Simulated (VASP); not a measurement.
OSZICAR of a VASP run on LiI:

**OSZICAR**
```
...
DAV:   8    -0.344282226507E+02    0.30924E-04   -0.36150E-05   780   0.281E-02    0.183E-01
DAV:   9    -0.344287736196E+02   -0.55097E-03   -0.58885E-04   933   0.100E-01    0.134E-01
DAV:  10    -0.344289414662E+02   -0.16785E-03   -0.19373E-04  1020   0.502E-02    0.106E-01
DAV:  11    -0.344290148864E+02   -0.73420E-04   -0.19722E-05   754   0.177E-02    0.108E-01
DAV:  12    -0.344290387089E+02   -0.23823E-04   -0.54127E-05   804   0.302E-02    0.555E-02
DAV:  13    -0.344292023187E+02   -0.16361E-03   -0.16472E-04   797   0.427E-02    0.598E-02
DAV:  14    -0.344292238646E+02   -0.21546E-04   -0.19728E-05   708   0.192E-02    0.394E-02
DAV:  15    -0.344292484132E+02   -0.24549E-04   -0.39203E-05   770   0.227E-02    0.201E-02
DAV:  16    -0.344292874628E+02   -0.39050E-04   -0.15947E-05   631   0.161E-02    0.155E-02
DAV:  17    -0.344293026907E+02   -0.15228E-04   -0.35321E-06   652   0.918E-03    0.131E-02
DAV:  18    -0.344293107573E+02   -0.80666E-05   -0.42336E-06   652   0.858E-03
   4 F= -.34429311E+02 E0= -.34429311E+02  d E =-.173134E+00
       N       E                     dE             d eps       ncg     rms          rms(c)
DAV:   1    -0.344255128379E+02    0.37899E-02   -0.33158E+00   666   0.880E+00    0.286E-01
DAV:   2    -0.344298907668E+02   -0.43779E-02   -0.48643E-02   770   0.101E+00    0.111E-01
DAV:   3    -0.344300985901E+02   -0.20782E-03   -0.31111E-03  1220   0.235E-01    0.891E-02
DAV:   4    -0.344302561816E+02   -0.15759E-03   -0.17867E-04   948   0.686E-02    0.313E-02
DAV:   5    -0.344303006264E+02   -0.44445E-04   -0.62991E-05   860   0.392E-02    0.168E-02
DAV:   6    -0.344303044560E+02   -0.38296E-05   -0.21812E-05   772   0.171E-02
   5 F= -.34430304E+02 E0= -.34430304E+02  d E =-.174127E+00
       N       E                     dE             d eps       ncg     rms          rms(c)
DAV:   1    -0.344171764896E+02    0.13124E-01   -0.19687E+01   666   0.228E+01    0.609E-01
DAV:   2    -0.344546179440E+02   -0.37441E-01   -0.40584E-01   837   0.273E+00    0.212E-01
DAV:   3    -0.344569864055E+02   -0.23685E-02   -0.22703E-02  1108   0.622E-01    0.172E-01
DAV:   4    -0.344573541160E+02   -0.36771E-03   -0.11796E-03   996   0.159E-01    0.728E-02
DAV:   5    -0.344575496405E+02   -0.19552E-03   -0.11127E-04  1004   0.640E-02    0.235E-02
DAV:   6    -0.344575948137E+02   -0.45173E-04   -0.66586E-05  1020   0.390E-02    0.109E-02
DAV:   7    -0.344576078656E+02   -0.13052E-04   -0.17449E-05   724   0.169E-02    0.109E-02
DAV:   8    -0.344576125281E+02   -0.46625E-05   -0.26793E-06   652   0.833E-03
   6 F= -.34457613E+02 E0= -.34457613E+02  d E =-.273081E-01
       N       E                     dE             d eps       ncg     rms          rms(c)
DAV:   1    -0.337238930972E+02    0.73371E+00   -0.16283E+02   666   0.666E+01    0.247E+00
DAV:   2    -0.343951728983E+02   -0.67128E+00   -0.73652E+00   821   0.970E+00    0.734E-01
DAV:   3    -0.345047368058E+02   -0.10956E+00   -0.10776E+00  1156   0.307E+00    0.700E-01
DAV:   4    -0.345060290549E+02   -0.12922E-02   -0.26560E-02  1004   0.599E-01    0.509E-01
DAV:   5    -0.345043266341E+02    0.17024E-02   -0.27834E-03  1100   0.258E-01    0.275E-01
DAV:   6    -0.345050399730E+02   -0.71334E-03   -0.56496E-03  1076   0.346E-01    0.173E-01
DAV:   7    -0.345049969922E+02    0.42981E-04   -0.16294E-03   983   0.157E-01    0.645E-02
DAV:   8    -0.345050031333E+02   -0.61411E-05   -0.14466E-04  1084   0.424E-02    0.613E-02
DAV:   9    -0.345050422029E+02   -0.39070E-04   -0.29987E-05   871   0.294E-02    0.667E-02
DAV:  10    -0.345050592453E+02   -0.17042E-04   -0.25017E-05   735   0.209E-02    0.521E-02
DAV:  11    -0.345050593635E+02   -0.11824E-06   -0.86476E-06   660   0.144E-02
   7 F= -.34505059E+02 E0= -.34505059E+02  d E =-.747549E-01
       N       E                     dE             d eps       ncg     rms          rms(c)
DAV:   1    -0.344654500236E+02    0.39609E-01   -0.19971E+01   666   0.229E+01    0.582E-01
DAV:   2    -0.345042000481E+02   -0.38750E-01   -0.42149E-01   832   0.278E+00    0.189E-01
DAV:   3    -0.345067693670E+02   -0.25693E-02   -0.23523E-02  1092   0.628E-01    0.161E-01
DAV:   4    -0.345072142460E+02   -0.44488E-03   -0.12628E-03  1028   0.158E-01    0.838E-02
DAV:   5    -0.345074958329E+02   -0.28159E-03   -0.94270E-05   908   0.681E-02    0.299E-02
DAV:   6    -0.345075650750E+02   -0.69242E-04   -0.86482E-05  1015   0.510E-02    0.870E-03
DAV:   7    -0.345075734591E+02   -0.83840E-05   -0.39232E-05   820   0.237E-02
   8 F= -.34507573E+02 E0= -.34507573E+02  d E =-.772690E-01
       N       E                     dE             d eps       ncg     rms          rms(c)
DAV:   1    -0.344725467086E+02    0.35018E-01   -0.18586E+01   666   0.229E+01    0.685E-01
DAV:   2    -0.345194927979E+02   -0.46946E-01   -0.51268E-01   800   0.327E+00    0.232E-01
DAV:   3    -0.345235865765E+02   -0.40938E-02   -0.39983E-02  1140   0.815E-01    0.225E-01
DAV:   4    -0.345239202742E+02   -0.33370E-03   -0.85619E-04  1015   0.132E-01    0.119E-01
DAV:   5    -0.345243371686E+02   -0.41689E-03   -0.39353E-04   935   0.992E-02    0.357E-02
DAV:   6    -0.345244149016E+02   -0.77733E-04   -0.11401E-04   999   0.419E-02    0.187E-02
DAV:   7    -0.345244169722E+02   -0.20706E-05   -0.59467E-06   580   0.115E-02
   9 F= -.34524417E+02 E0= -.34524417E+02  d E =-.168435E-01
       N       E                     dE             d eps       ncg     rms          rms(c)
DAV:   1    -0.341256007311E+02    0.39881E+00   -0.94794E+01   666   0.523E+01    0.195E+00
DAV:   2    -0.345096303701E+02   -0.38403E+00   -0.41988E+00   842   0.820E+00    0.627E-01
DAV:   3    -0.345418475558E+02   -0.32217E-01   -0.30509E-01  1108   0.229E+00    0.603E-01
DAV:   4    -0.345429404212E+02   -0.10929E-02   -0.14236E-02  1068   0.443E-01    0.446E-01
DAV:   5    -0.345426509890E+02    0.28943E-03   -0.17075E-03   866   0.219E-01    0.275E-01
DAV:   6    -0.345434951655E+02   -0.84418E-03   -0.29692E-03   962   0.219E-01    0.133E-01
DAV:   7    -0.345436067893E+02   -0.11162E-03   -0.47039E-04   970   0.802E-02    0.571E-02
DAV:   8    -0.345436579154E+02   -0.51126E-04   -0.22808E-05   788   0.200E-02    0.400E-02
DAV:   9    -0.345437418551E+02   -0.83940E-04   -0.44594E-05   853   0.271E-02    0.922E-03
DAV:  10    -0.345437571028E+02   -0.15248E-04   -0.67501E-06   668   0.116E-02    0.712E-03
DAV:  11    -0.345437862566E+02   -0.29154E-04   -0.45384E-06   615   0.103E-02    0.565E-03
DAV:  12    -0.345438304579E+02   -0.44201E-04   -0.76981E-06   634   0.879E-03    0.517E-03
DAV:  13    -0.345438476703E+02   -0.17212E-04   -0.26566E-06   652   0.547E-03    0.187E-03
DAV:  14    -0.345438525617E+02   -0.48914E-05   -0.72545E-07   652   0.330E-03
  10 F= -.34543853E+02 E0= -.34543853E+02  d E =-.362791E-01
       N       E                     dE             d eps       ncg     rms          rms(c)
DAV:   1    -0.345348993999E+02    0.89483E-02   -0.39575E+00   666   0.106E+01    0.294E-01
DAV:   2    -0.345432104774E+02   -0.83111E-02   -0.92291E-02   763   0.146E+00    0.110E-01
DAV:   3    -0.345439468825E+02   -0.73641E-03   -0.71049E-03  1156   0.353E-01    0.990E-02
DAV:   4    -0.345440916657E+02   -0.14478E-03   -0.14618E-04   999   0.548E-02    0.445E-02
DAV:   5    -0.345442419711E+02   -0.15031E-03   -0.73963E-05   906   0.445E-02    0.111E-02
DAV:   6    -0.345442533953E+02   -0.11424E-04   -0.12429E-05   628   0.161E-02    0.901E-03
DAV:   7    -0.345442538566E+02   -0.46129E-06   -0.22583E-06   476   0.860E-03
  11 F= -.34544254E+02 E0= -.34544254E+02  d E =-.366804E-01
       N       E                     dE             d eps       ncg     rms          rms(c)
DAV:   1    -0.345313284023E+02    0.12925E-01   -0.73162E+00   666   0.129E+01    0.511E-01
DAV:   2    -0.345465382595E+02   -0.15210E-01   -0.16789E-01   768   0.181E+00    0.190E-01
DAV:   3    -0.345473970900E+02   -0.85883E-03   -0.12858E-02  1172   0.434E-01    0.154E-01
DAV:   4    -0.345474594896E+02   -0.62400E-04   -0.53516E-04   946   0.107E-01    0.763E-02
DAV:   5    -0.345475157282E+02   -0.56239E-04   -0.17593E-04   972   0.760E-02    0.237E-02
DAV:   6    -0.345475477373E+02   -0.32009E-04   -0.11686E-04   935   0.455E-02    0.188E-02
DAV:   7    -0.345475499858E+02   -0.22485E-05   -0.26336E-05   740   0.185E-02
  12 F= -.34547550E+02 E0= -.34547550E+02  d E =-.329613E-02
       N       E                     dE             d eps       ncg     rms          rms(c)
DAV:   1    -0.345471804002E+02    0.36734E-03   -0.20312E-01   676   0.215E+00    0.895E-02
DAV:   2    -0.345475294964E+02   -0.34910E-03   -0.41898E-03   813   0.294E-01    0.264E-02
DAV:   3    -0.345475456943E+02   -0.16198E-04   -0.22024E-04  1108   0.642E-02    0.219E-02
DAV:   4    -0.345475579236E+02   -0.12229E-04   -0.15599E-05   642   0.213E-02    0.110E-02
DAV:   5    -0.345475670636E+02   -0.91399E-05   -0.76398E-06   650   0.192E-02
  13 F= -.34547567E+02 E0= -.34547567E+02  d E =-.331321E-02
       N       E                     dE             d eps       ncg     rms          rms(c)
DAV:   1    -0.345404999846E+02    0.70579E-02   -0.47749E+00   666   0.121E+01    0.298E-01
DAV:   2    -0.345482343873E+02   -0.77344E-02   -0.82706E-02   807   0.144E+00    0.107E-01
DAV:   3    -0.345489737448E+02   -0.73936E-03   -0.66443E-03  1108   0.353E-01    0.734E-02
DAV:   4    -0.345490532623E+02   -0.79518E-04   -0.16121E-04   970   0.650E-02    0.402E-02
DAV:   5    -0.345490867789E+02   -0.33517E-04   -0.47866E-05   892   0.391E-02    0.103E-02
DAV:   6    -0.345490900154E+02   -0.32366E-05   -0.13012E-05   668   0.170E-02
  14 F= -.34549090E+02 E0= -.34549090E+02  d E =-.152295E-02
```

**Question.** Which electronic solver shows in the log?

**Answer.** It is blocked Davidson (ALGO = Normal, or the opening steps of other solvers). The INCAR had ALGO = Normal.

**Question.** Can the final energy be trusted as converged?

**Answer.** The run converged. It stopped with EDIFF = 1E-5, NELM = 100, NSW = 50 and EDIFFG = -0.03 after 14 ionic steps (PBE GGA, plane waves, VASP's PBE PAW potentials (set 64)).

The cell is a thin slab with vacuum, built from LiI (rock salt): (110) face.
